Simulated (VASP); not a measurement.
A convergence study with VASP on SrVO₃ (cubic perovskite): one setting is varied, all else stays as given below, so the limit is that of these other settings. Each run relaxes cell and ions from the cell shown. The basis is that of the starting cell, so low cut-offs carry a Pulay error.

```xyz
5
Lattice="3.8400 0.0000 0.0000 0.0000 3.8400 0.0000 0.0000 0.0000 3.8400" Properties=species:S:1:pos:R:3 pbc="T T T"
Sr     0.0000     0.0000     0.0000
V      1.9200     1.9200     1.9200
O      1.9200     0.0000     1.9200
O      0.0000     1.9200     1.9200
O      1.9200     1.9200     0.0000
```

Method: PBE GGA, VASP's PBE PAW potentials (set 64) (plane waves; VASP). The tightest run used: 800 eV cut-off, 7×7×7 Γ-centred mesh, first-order Methfessel-Paxton smearing of 0.10 eV, potentials Sr_sv V_sv O.

```
setting      relaxed volume (Å³/atom)  E (eV/atom)  plane waves
-----------  ------------------------  -----------  -----------
ENCUT = 250                     9.333      -8.6680          517
ENCUT = 300                    10.175      -8.0877          691
ENCUT = 350                    10.803      -7.9054          861
ENCUT = 400                    11.219      -7.8687         1040
```

Problem. These are the cheaper rows. Estimate the results at ENCUT = 800, and how far the last row shown lies from them.

Solution. 
```json
[
 {"quantity": "relaxed volume (Å³/atom)", "tightest run": "11.528", "last row shown is off by": "-0.309"},
 {"quantity": "E (eV/atom)", "tightest run": "-7.8631", "last row shown is off by": "-0.0056"}
]
```

VASP warned of too few bands at ENCUT = 250.

The compound is SrVO3 in the cubic perovskite structure. The run is not spin-polarised, so no magnetic state was tried. The electron count is odd and the run is not spin-polarised, which forces a metal.
